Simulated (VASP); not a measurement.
# NbCu (Fm-3m) in VASP: reference runs, part 3 of 3

VASP 6.6.1. The steps go on from the part before.

## 6. Equation of state, PBE, 16.48 Å³/atom (volume scaled by 0.98)

INCAR

```
SYSTEM = NbCu
PREC     = Accurate       ! precision mode
ENCUT    = 520            ! plane-wave cutoff, eV
EDIFF    = 1E-7           ! SCF threshold, eV
ISMEAR   = -1             ! smearing method
SIGMA    = 0.05           ! smearing width, eV
LREAL    = .False.        ! projectors in reciprocal space
LASPH    = .True.         ! aspherical terms in the spheres
NELM     = 100            ! most SCF steps
ALGO     = Normal         ! electronic algorithm
ISIF     = 2              ! what is computed and relaxed
LWAVE    = .False.        ! write WAVECAR
LCHARG   = .False.        ! write CHGCAR
GGA      = PE             ! functional
NBANDS   = 19             ! bands
```

KPOINTS

```
Automatic mesh
0
Gamma
  9 9 9
  0 0 0
```

POSCAR

```
NbCu
1.0
    0.0000000000      2.5450134416      2.5450134416
    2.5450134416      0.0000000000      2.5450134416
    2.5450134416      2.5450134416      0.0000000000
Nb Cu
1 1
Direct
    0.0000000000      0.0000000000      0.0000000000
    0.5000000000      0.5000000000      0.5000000000
```

Potentials or basis: VASP PAW PBE potentials, release 64 (Nb_sv, Cu).

Started as:

```sh
$ cat potpaw_PBE.64/Nb_sv/POTCAR potpaw_PBE.64/Cu/POTCAR > POTCAR
$ mpirun -np 1 vasp_std > vasp.out
```

OUTCAR:

```text
SYSTEM = NbCu
   PREC = Accurate
   ENCUT = 520
   EDIFF = 1E-7
   ISMEAR = -1
   LREAL = .False.
   LASPH = .True.
   NELM = 100
   ISIF = 2
   GGA = PE

 Found     35 irreducible k-points:

 Following reciprocal coordinates:
            Coordinates               Weight
  0.000000  0.000000  0.000000      1.000000
  0.111111  0.000000  0.000000      8.000000
  0.222222  0.000000  0.000000      8.000000
  0.333333  0.000000  0.000000      8.000000
  0.444444  0.000000  0.000000      8.000000
  0.111111  0.111111  0.000000      6.000000
   k-points           NKPTS =     35   k-points in BZ     NKDIM =     35   number of bands    NBANDS=     19
   number of dos      NEDOS =    301   number of ions     NIONS =      2
   total plane-waves  NPLWV =  21952
   dimension x,y,z NGX =    28 NGY =   28 NGZ =   28
   dimension x,y,z NGXF=    56 NGYF=   56 NGZF=   56
   ions per type =               1   1
   NGX,Y,Z   is equivalent  to a cutoff of  12.93, 12.93, 12.93 a.u.
   NGXF,Y,Z  is equivalent  to a cutoff of  25.87, 25.87, 25.87 a.u.
 SYSTEM =  NbCu
   PREC   = accura    normal or accurate (medium, high low for compatibility)
   ISTART =      0    job   : 0-new  1-cont  2-samecut
   ICHARG =      2    charge: 1-file 2-atom 10-const
   ISPIN  =      1    spin polarized calculation?
   LNONCOLLINEAR =      F non collinear calculations
   LSORBIT =      F    spin-orbit coupling
   LASPH  =      T    aspherical Exc in radial PAW
   ENCUT  =  520.0 eV  38.22 Ry    6.18 a.u.   6.69  6.69  6.69*2*pi/ulx,y,z
   NELM   =    100;   NELMIN=  2; NELMDL= -5     # of ELM steps
   EDIFF  = 0.1E-06   stopping-criterion for ELM
   LREAL  =      F    real-space projection
   EDIFFG = 0.1E-05   stopping-criterion for IOM
   NSW    =      0    number of steps for IOM
   IBRION =     -1    ionic relax: 0-MD 1-quasi-New 2-CG
   NFREE  =      0    steps in history (QN), initial steepest desc. (CG)
   ISIF   =      2    stress and relaxation
   ISYM   =      2    0-nonsym 1-usesym 2-fastsym
   POTIM  = 0.5000    time-step for ionic-motion
   TEBEG  =    0.0;   TEEND  =   0.0 temperature during run
   PSTRESS=    0.0 pullay stress
   NELECT =      24.0000    total number of electrons
   NUPDOWN=      -1.0000    fix difference up-down
   EMIN   =  10.00;   EMAX   =-10.00  energy-range for DOS
   EFERMI =   0.00;   METHOD = LEGACY
   ISMEAR =    -1;   SIGMA  =   0.05  broadening in eV -4-tet -1-fermi 0-gaus
   EFERMI_NEDOS =   21; number of points for ismear=-14 and -15
   IALGO  =     38    algorithm
   IMIX   =      4    mixing-type and parameters
     AMIX     =   0.40;   BMIX     =  1.00
     AMIX_MAG =   1.60;   BMIX_MAG =  1.00
  volume/ion in A,a.u.               =      16.48       111.24
  Fermi-wavevector in a.u.,A,eV,Ry     =   1.472692  2.782984 29.508598  2.168821
  Thomas-Fermi vector in A             =   2.587675
   LORBIT       =      0    0 simple, 1 ext, 2 COOP (PROOUT), +10 PAW based schemes
   GGA     = PE    functional components
   LHFCALC =     F    Hartree Fock is set to
   AEXX    =    0.0000 exact exchange contribution
   IVDW    =     0    specifies the selected vdW correction
   LEPSILON=     F    determine dielectric tensor
   LRPA    =     F    only Hartree local field effects (RPA)
 non-spin polarized calculation
  energy-cutoff  :      520.00
  volume of cell :       32.97
 maximum number of plane-waves:       907
   NGX = 13   NGY = 13   NGZ = 13

 number of electron      23.9999997 magnetization

 Free energy of the ion-electron system (eV)
  ---------------------------------------------------
  ext. energy  EPLUGINS =         0.00000000
  ---------------------------------------------------
  free energy    TOTEN  =       -12.47170157 eV

  energy without entropy =      -12.44686418  energy(sigma->0) =      -12.45928287

 E-fermi :   8.6585     XC(G=0): -12.0196

 val. band max:        8.6467270530   @ k =   0.4444   0.3333   0.1111
 cond. band min:       8.6831914248   @ k =  -0.4444   0.4444   0.0000
 fundamental gap:      0.0364643719
 Fermi energy:         8.6584688017

 k-point     1 :       0.0000    0.0000    0.0000
  band No.  band energies     occupation
      1     -46.4237      2.00000
      2     -22.3638      2.00000
      3     -22.3638      2.00000
      4     -22.3638      2.00000
      5       1.5325      2.00000
      6       4.2871      2.00000
[... 11 lines left out ...]
     18      17.6376      0.00000
     19      18.1447      0.00000

 k-point     2 :       0.1111    0.0000    0.0000
  band No.  band energies     occupation
      1     -46.4216      2.00000
      2     -22.3881      2.00000
      3     -22.3681      2.00000
      4     -22.3681      2.00000
      5       1.8018      2.00000
      6       4.3680      2.00000
[... 11 lines left out ...]
     18      18.2499      0.00000
     19      18.5638      0.00000

 k-point     3 :       0.2222    0.0000    0.0000
  band No.  band energies     occupation
      1     -46.4161      2.00000
      2     -22.4489      2.00000
      3     -22.3789      2.00000
      4     -22.3789      2.00000
      5       2.5658      2.00000
      6       4.5969      2.00000
[... 11 lines left out ...]
     18      19.6464      0.00000
     19      19.6464      0.00000

 k-point     4 :       0.3333    0.0000    0.0000
  band No.  band energies     occupation
      1     -46.4100      2.00000
      2     -22.5171      2.00000
      3     -22.3912      2.00000
      4     -22.3912      2.00000
      5       3.6677      2.00000
      6       4.7170      2.00000
[... 11 lines left out ...]
     18      20.8588      0.00000
     19      20.8588      0.00000

 k-point     5 :       0.4444    0.0000    0.0000
  band No.  band energies     occupation
      1     -46.4059      2.00000
      2     -22.5612      2.00000
      3     -22.3991      2.00000
      4     -22.3991      2.00000
      5       4.6147      2.00000
      6       4.9103      2.00000
[... 11 lines left out ...]
     18      20.5669      0.00000
     19      20.5669      0.00000

 k-point     6 :       0.1111    0.1111    0.0000
  band No.  band energies     occupation
      1     -46.4209      2.00000
      2     -22.3897      2.00000
      3     -22.3725      2.00000
      4     -22.3725      2.00000
      5       1.8829      2.00000
      6       4.3275      2.00000
[... 11 lines left out ...]
     18      18.1539      0.00000
     19      18.7263      0.00000

 [... further k-points ...]

------------------------ aborting loop because EDIFF is reached ----------------------------------------

  FORCE on cell =-STRESS in cart. coord.  units (eV):
  Direction    XX          YY          ZZ          XY          YZ          ZX
  --------------------------------------------------------------------------------------
  -------------------------------------------------------------------------------------
  Total        0.6211614      0.6211614      0.6211614     -0.0000000     -0.0000000      0.0000000
  in kB       30.1866429     30.1866429     30.1866429     -0.0000000     -0.0000000      0.0000000
  external PRESSURE =      30.1866429 kB  Pullay stress =       0.0000000 kB

 VOLUME and BASIS-vectors are now :
 -----------------------------------------------------------------------------
  energy-cutoff  :      520.00
  volume of cell :       32.97
      direct lattice vectors                 reciprocal lattice vectors
     0.000000000  2.545013442  2.545013442    -0.196462617  0.196462617  0.196462617
     2.545013442  0.000000000  2.545013442     0.196462617 -0.196462617  0.196462617
     2.545013442  2.545013442  0.000000000     0.196462617  0.196462617 -0.196462617

 POSITION                                       TOTAL-FORCE (eV/Angst)
 -----------------------------------------------------------------------------------
      0.00000      0.00000      0.00000         0.000000      0.000000      0.000000
      2.54501      2.54501      2.54501        -0.000000     -0.000000     -0.000000
 -----------------------------------------------------------------------------------
    total drift:                                0.000000      0.000000      0.000000

  FREE ENERGIE OF THE ION-ELECTRON SYSTEM (eV)
  ---------------------------------------------------
  free  energy   TOTEN  =       -12.4717015664 eV

  energy  without entropy=      -12.4468641825  energy(sigma->0) =      -12.45928287
```

It took 35 s on 1 thread of Intel Xeon Platinum 8375C at 2.90GHz (Ice Lake), shared host; peak memory 0.17 GiB.

What came out:

- Free energy: -12.4717 eV
- Pressure: 3.0 GPa
- Band gap on the k mesh: none (metal or under the smearing width)

## 7. Equation of state, PBE, 17.16 Å³/atom (volume scaled by 1.02)

INCAR

```
PREC = Accurate ; ENCUT = 520
EDIFF = 1E-7 ; ISMEAR = -1
SIGMA = 0.05 ; LREAL = F
LASPH = T ; NELM = 100
ALGO = Normal ; ISIF = 2
LWAVE = F ; LCHARG = F
GGA = PE ; NBANDS = 19
```

KPOINTS

```
regular mesh
0
Gamma
  9 9 9
```

POSCAR

```
NbCu
1.0
    0.0000000000      2.5791787727      2.5791787727
    2.5791787727      0.0000000000      2.5791787727
    2.5791787727      2.5791787727      0.0000000000
Nb Cu
1 1
Direct
    0.0000000000      0.0000000000      0.0000000000
    0.5000000000      0.5000000000      0.5000000000
```

Started as:

```sh
$ cat potpaw_PBE.64/Nb_sv/POTCAR potpaw_PBE.64/Cu/POTCAR > POTCAR
$ mpirun -np 1 vasp_std > vasp.out
```

Wall time 29 s (1 thread of Intel Xeon Platinum 8375C at 2.90GHz (Ice Lake), shared host); peak memory 0.16 GiB.

Results (log left out):

| Property | Result |
| --- | --- |
| Free energy | -12.4727 eV |
| Pressure | -2.7 GPa |
| Band gap on the k mesh | none (metal or under the smearing width) |

## 8. Equation of state, PBE, 17.49 Å³/atom (volume scaled by 1.04)

INCAR

```
ALGO     = Normal         # electronic algorithm
EDIFF    = 1E-7           # SCF threshold, eV
ENCUT    = 520            # plane-wave cutoff, eV
GGA      = PE             # functional
ISIF     = 2              # what is computed and relaxed
ISMEAR   = -1             # smearing method
LASPH    = True           # aspherical terms in the spheres
LCHARG   = False          # write CHGCAR
LREAL    = False          # projectors in reciprocal space
LWAVE    = False          # write WAVECAR
NBANDS   = 19             # bands
NELM     = 80             # most SCF steps
PREC     = Accurate       # precision mode
SIGMA    = 0.05           # smearing width, eV
```

KPOINTS

```
k-points
0
Gamma
  9 9 9
```

POSCAR

```
NbCu
1.0
    0.0000000000      2.5959271561      2.5959271561
    2.5959271561      0.0000000000      2.5959271561
    2.5959271561      2.5959271561      0.0000000000
Nb Cu
1 1
Direct
    0.0000000000      0.0000000000      0.0000000000
    0.5000000000      0.5000000000      0.5000000000
```

Started as:

```sh
$ cat potpaw_PBE.64/Nb_sv/POTCAR potpaw_PBE.64/Cu/POTCAR > POTCAR
$ mpirun -np 1 vasp_std > vasp.out
```

Wall time 34 s (1 thread of Intel Xeon Platinum 8375C at 2.90GHz (Ice Lake), shared host); peak memory 0.17 GiB.

Results (log left out):

* Free energy: -12.4564 eV
* Pressure: -5.2 GPa
* Band gap on the k mesh: none (metal or under the smearing width)

## 9. Equation of state, PBE, 17.83 Å³/atom (volume scaled by 1.06)

INCAR

```
  ALGO = Normal
  EDIFF = 1E-7
  ENCUT = 520
  GGA = PE
  ISIF = 2
  ISMEAR = -1
  LASPH = True
  LCHARG = False
  LREAL = False
  LWAVE = False
  NBANDS = 19
  NELM = 60
  PREC = Accurate
  SIGMA = 0.05
```

KPOINTS is that of step 8.

POSCAR

```
NbCu
1.0
    0.0000000000      2.6124621697      2.6124621697
    2.6124621697      0.0000000000      2.6124621697
    2.6124621697      2.6124621697      0.0000000000
Nb Cu
1 1
Direct
    0.0000000000      0.0000000000      0.0000000000
    0.5000000000      0.5000000000      0.5000000000
```

Potentials or basis: VASP PAW PBE potentials, release 64 (Nb_sv, Cu).

Started as:

```sh
$ cat potpaw_PBE.64/Nb_sv/POTCAR potpaw_PBE.64/Cu/POTCAR > POTCAR
$ mpirun -np 1 vasp_std > vasp.out
```

Run time: 34 s. Hardware: 1 thread of Intel Xeon Platinum 8375C at 2.90GHz (Ice Lake), shared host; peak memory 0.17 GiB.

Results (log left out):

| Property | Result |
| --- | --- |
| Free energy | -12.4305 eV |
| Pressure | -7.3 GPa |
| Band gap on the k mesh | none (metal or under the smearing width) |

## 10. Equation of state, PBE

Potentials or basis: VASP PAW PBE potentials, release 64 (Nb_sv, Cu).

No new run: the results of the series are fitted here.

What came out:

| Quantity | Value |
| --- | --- |
| Equilibrium volume | 16.83 Å³/atom |
| Bulk modulus | 143 GPa |
| Pressure derivative of the bulk modulus | 4.5 |

Energy against volume, from the lowest point:
```
volume (Å³/atom)  energy (meV/atom)
          15.811              30.66
          16.148              13.20
          16.484               3.25
          16.821               0.00
          17.157               2.76
          17.494              10.90
          17.830              23.86
```

## 11. Overview

```tsv
task	cell	gap on the mesh (eV)	pressure (GPa)
single point	as given	none	0.0
single point	atoms moved at random, drawn with an rms of 0.05 Å	none	0.0
equation of state	as given	-	-
```

Alike in all rows: level PBE; potentials or basis VASP PAW PBE potentials, release 64 (Nb_sv, Cu); no spin polarisation; k mesh 9 × 9 × 9; cutoff (eV) 520; smearing fermi-dirac 0.05 eV.

Total energies depend on the potentials used, so only differences within one code and one set of settings carry meaning.
